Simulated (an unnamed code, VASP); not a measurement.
# TiO2: VASP beside the unnamed code, part 2 of 2

Wanted: the spread between two codes on one cell, functional and k mesh. Of the first pair: The structure shown is the start of the unnamed-code relaxation below; VASP solves that cell, so the two are compared at the walk's first step.

VASP 6.6.1 and the unnamed code.

So far: Starting point; the unnamed code: relaxation, PBEsol; VASP: single point, PBEsol, start cell, pair 1.

**3. VASP: single point, PBEsol, start cell, pair 1 (continued)**

Level of this step: PBEsol, no spin polarisation; plane waves and PAW (Ti_sv, O) (VASP).

Numbers of over 12 decimals in the logs are rounded to 6 here.

OUTCAR, selected parts (step 3):

```text
ion  position               nearest neighbor table
   1  0.000  0.000  0.322-   2 2.02   3 2.02   3 2.02   2 2.02   3 2.02   2 2.02
   2  0.333  0.667  0.363-   1 2.02   1 2.02   1 2.02
   3  0.667  0.333  0.280-   1 2.02   1 2.02   1 2.02

  LATTYP: Found a hexagonal cell.
 ALAT       =     2.8280000000
 C/A-ratio  =    10.0980816832

 Subroutine GETGRP returns: Found 12 space group operations
 (whereof  6 operations were pure point group operations)

The static configuration has the point symmetry C_3v.
 The point group associated with its full space group is D_3d.

 Found     12 irreducible k-points:

   k-points           NKPTS =     12   k-points in BZ     NKDIM =     12   number of bands    NBANDS=     18

   dimension x,y,z NGX =    24 NGY =   24 NGZ =  216
   dimension x,y,z NGXF=    48 NGYF=   48 NGZF=  432

   ENCUT  =  520.0 eV  38.22 Ry    6.18 a.u.   5.26  5.26 53.10*2*pi/ulx,y,z

   NELECT =      24.0000    total number of electrons

 k-points in reciprocal lattice and weights: Automatic mesh
   0.00000000  0.00000000  0.00000000       0.012
   0.11111111  0.00000000  0.00000000       0.074
   0.22222222  0.00000000  0.00000000       0.074
   0.33333333  0.00000000  0.00000000       0.074
   0.44444444  0.00000000  0.00000000       0.074
   0.11111111  0.11111111  0.00000000       0.074
   0.22222222  0.11111111  0.00000000       0.148
   0.33333333  0.11111111  0.00000000       0.148
   0.44444444  0.11111111  0.00000000       0.074
   0.22222222  0.22222222  0.00000000       0.074
   0.33333333  0.22222222  0.00000000       0.148
   0.33333333  0.33333333  0.00000000       0.025

 dipolmoment           0.000000      0.000000      0.000000 electrons x Angstroem

 average (electrostatic) potential at core
       1 -86.9992       2 -80.4675       3 -80.4675

 E-fermi :  -5.8979

 k-point     1 :       0.0000    0.0000    0.0000
  band No.  band energies     occupation
    ...
      8      -9.3956      2.00000
      9      -9.3956      2.00000
     10      -7.7982      2.00000
     11      -6.7867      2.00000
     12      -6.7867      2.00000
     13      -4.2488      0.00000
     14      -4.2488      0.00000
     15      -3.4974      0.00000
     16      -1.0213      0.00000
     17      -1.0213      0.00000
    ...

 k-point     2 :       0.1111    0.0000    0.0000
  band No.  band energies     occupation
    ...
      8      -9.7597      2.00000
      9      -9.3019      2.00000
     10      -7.5058      2.00000
     11      -7.4407      2.00000
     12      -7.0496      2.00000
     13      -4.2464      0.00000
     14      -3.9717      0.00000
     15      -3.4288      0.00000
     16      -1.2409      0.00000
     17      -0.9979      0.00000
    ...

 k-point     3 :       0.2222    0.0000    0.0000
  band No.  band energies     occupation
    ...
      8      -9.9280      2.00000
      9      -9.1362      2.00000
     10      -8.8667      2.00000
     11      -7.4609      2.00000
     12      -7.2411      2.00000
     13      -4.4630      0.00000
     14      -3.4627      0.00000
     15      -3.1530      0.00000
     16      -1.3664      0.00000
     17      -0.8999      0.00000
    ...

  Total        1.4271072      1.4271074     -8.0852729      0.0000000      0.0000000     -0.0000000
  in kB       11.5600425     11.5600440    -65.4933965      0.0000000      0.0000000     -0.0000000
  external PRESSURE =     -14.1244367 kB  Pullay stress =       0.0000000 kB

  energy-cutoff  :      520.00
  volume of cell :      197.79
      direct lattice vectors                 reciprocal lattice vectors
     2.828000000  0.000000000  0.000000000     0.353606789  0.204154962  0.000000000
    -1.414000000  2.449120000  0.000000000     0.000000000  0.408309924  0.000000000
     0.000000000  0.000000000 28.557375000     0.000000000  0.000000000  0.035017224

 POSITION                                       TOTAL-FORCE (eV/Angst)
 -----------------------------------------------------------------------------------
      0.00000      0.00000      9.18934        -0.000000      0.000000     -0.000000
     -0.00000      1.63275     10.37869        -0.000000      0.000000     -3.376861
      1.41400      0.81637      8.00000         0.000000     -0.000000      3.376861
 -----------------------------------------------------------------------------------
    total drift:                               -0.000000     -0.000000      0.000008

  FREE ENERGIE OF THE ION-ELECTRON SYSTEM (eV)
  ---------------------------------------------------
  free  energy   TOTEN  =       -26.8216434843 eV

  energy  without entropy=      -26.8216434843  energy(sigma->0) =      -26.82164348

 vacuum level on the upper side and lower side of the slab         2.030         2.030

 total charge
# of ion       s       p       d       tot
------------------------------------------
    1        2.217   6.290   1.797  10.304
    2        1.582   3.365   0.000   4.947
    3        1.582   3.365   0.000   4.947
--------------------------------------------------
tot          5.380  13.020   1.797  20.197

[... 3 further parts left out ...]
```

**4. Comparison**

Known differences besides the potentials themselves: the unnamed code cuts the interaction across the vacuum, VASP repeats the sheet with a dipole correction (LDIPOL); the cutoff is 420 eV in the unnamed code and 520 eV in VASP; the unnamed code makes its cores anew for this functional, VASP keeps those of its PBE data sets. Total energies have different zeros and are not compared.

Forces (eV/Å; atoms numbered as in POSCAR):

| atom | unnamed code x, y, z | VASP x, y, z |
| --- | --- | --- |
| Ti1 | 0.000, 0.000, 0.000 | 0.000, 0.000, 0.000 |
| O2 | 0.000, 0.000, -3.447 | 0.000, 0.000, -3.377 |
| O3 | 0.000, 0.000, 3.447 | 0.000, 0.000, 3.377 |

The forces differ by 33 meV/Å r.m.s., which is 2.1 % of the r.m.s. force of 1.592 eV/Å (both taken over all components). Where the cell holds vacuum, a pressure given here is an average over it and none of the material.

**5. The unnamed code: relaxation, PBEsol**

This run makes the geometry at which the two programs are then compared.

The structure compared here is the end of the unnamed-code relaxation.

This is the run of step 2 again, met here at its other cell.

**6. VASP: single point, PBEsol, relaxed cell, pair 2**

The same cell, functional, mesh and smearing now go to VASP, with its own data sets.

Input file INCAR:

```
SYSTEM = TiO2
PREC = Accurate
ENCUT = 520
EDIFF = 1E-06
NELM = 120
ISMEAR = -1
SIGMA = 0.02
LREAL = .FALSE.
ALGO = Normal
GGA = PS
NBANDS = 18
LASPH = .TRUE.
LORBIT = 11
LWAVE = .FALSE.
LCHARG = .FALSE.
ISIF = 2
LDIPOL = .TRUE.
IDIPOL = 3
DIPOL = 0.5 0.5 0.322
LVHAR = .TRUE.
GGA_COMPAT = .FALSE.
EFERMI = MIDGAP
NELMDL = -8
```

Input file POSCAR:

```
TiO2
1.0
    2.9576529925      0.0000000000      0.0000000000
   -1.4788264962      2.5614026270      0.0000000000
    0.0000000000      0.0000000000     28.5573751849
Ti O
1 2
Direct
    0.0000000000      0.0000000000      0.3217853089
    0.3333333333      0.6666666667      0.3554249946
    0.6666666667      0.3333333333      0.2881456232
```

Input file KPOINTS:

```
Automatic mesh
0
Gamma
9 9 1
0 0 0
```

PAW data sets: Ti_sv and O (PBE family, release 64).

On the command line:

```
$ mpirun -np 1 vasp_std
```

What it wrote:

```text
[banner, memory and clock lines left out]
running    1 mpi-ranks, on    1 nodes
[...]
[... a notice as in an earlier step ...]

 LDA part: xc-table for (Slater+PW92), standard interpolation
 POSCAR, INCAR and KPOINTS ok, starting setup
[...]
entering main loop
       N       E                     dE             d eps       ncg     rms          rms(c)
DAV:   1     0.226722755961E+03    0.22672E+03   -0.11980E+04   528   0.107E+03
DAV:   2     0.271951056224E+00   -0.22645E+03   -0.21899E+03   592   0.291E+02
DAV:   3    -0.340523518918E+02   -0.34324E+02   -0.34197E+02   670   0.119E+02
DAV:   4    -0.353668159389E+02   -0.13145E+01   -0.13126E+01   634   0.223E+01
[...]
DAV:  27    -0.276515211364E+02   -0.44826E-05   -0.34667E-07   414   0.379E-03    0.679E-04
DAV:  28    -0.276515221501E+02   -0.10137E-05   -0.12986E-07   364   0.254E-03    0.101E-03
DAV:  29    -0.276515228524E+02   -0.70231E-06   -0.18314E-08   306   0.134E-03
   1 F= -.27651523E+02 E0= -.27651523E+02  d E =0.000000E+00
```

Parts of OUTCAR (step 6):

```text
  Total        0.1893901      0.1893901      0.0591258      0.0000000      0.0000000      0.0000000
  in kB        1.4025697      1.4025697      0.4378693      0.0000000      0.0000000      0.0000000
  external PRESSURE =       1.0810029 kB  Pullay stress =       0.0000000 kB

 POSITION                                       TOTAL-FORCE (eV/Angst)
 -----------------------------------------------------------------------------------
      0.00000      0.00000      9.18934        -0.000000     -0.000000      0.000000
     -0.00000      1.70760     10.15000        -0.000000     -0.000000      0.059802
      1.47883      0.85380      8.22868         0.000000      0.000000     -0.059802
 -----------------------------------------------------------------------------------
    total drift:                                0.000000      0.000000     -0.000001

  FREE ENERGIE OF THE ION-ELECTRON SYSTEM (eV)
  ---------------------------------------------------
  free  energy   TOTEN  =       -27.6515228524 eV

  energy  without entropy=      -27.6515228524  energy(sigma->0) =      -27.65152285

[... 1 part as in an earlier step ...]

[... 2 further parts left out ...]
[key lines of the parts left out:]
E-fermi :  -5.2220
```

**7. Comparison**

Both answers:

| quantity | unnamed code | VASP | difference |
| --- | --- | --- | --- |
| gap on the k mesh (eV) | 2.828 | 2.800 | +0.028 |

Forces (eV/Å; atoms numbered as in POSCAR):

| atom | unnamed code x, y, z | VASP x, y, z |
| --- | --- | --- |
| Ti1 | 0.000, 0.000, 0.000 | 0.000, 0.000, 0.000 |
| O2 | 0.000, 0.000, 0.000 | 0.000, 0.000, 0.060 |
| O3 | 0.000, 0.000, 0.000 | 0.000, 0.000, -0.060 |

The forces differ by 28 meV/Å r.m.s., where the r.m.s. force is 0.000 eV/Å in the unnamed code and 0.028 eV/Å in VASP: the atoms lie near their places of rest in the unnamed code, so a percentage would say little (all taken over all components). A gap on the mesh is an upper bound, since the band edges may lie between its points. Where the cell holds vacuum, a pressure given here is an average over it and none of the material.

**8. Outcome**

| Item | Value |
| --- | --- |
| r.m.s. force difference (single point, PBEsol, start cell, pair 1) | 2.1 % of the r.m.s. force |
| r.m.s. force difference (single point, PBEsol, relaxed cell, pair 2) | 28 meV/Å |

The r.m.s. force difference is 28 meV/Å (single point, PBEsol, relaxed cell, pair 2), beyond the 12 meV/Å picked in this series as the mark of a large difference. What causes the difference of the single point, PBEsol, relaxed cell, pair 2 pair stays open here. Such differences can come from data sets, numerical settings and the points named under the comparisons, not from the functional's error against experiment.

[Lines on the potential files, build, host, timing and source positions are cut from VASP's logs without a mark.]

[Logs are printed without paths, hosts, clocks, repeated set-up lines and the standing remarks that a program may print on its own settings, such as how far it seeks lower states.]

[Hosts, paths, dates, database ids (printed as entryN), source tags and the programs' standing remarks are cut or masked in the printed files.]

[VASP runs that did not converge can be left out without a line of their own.]
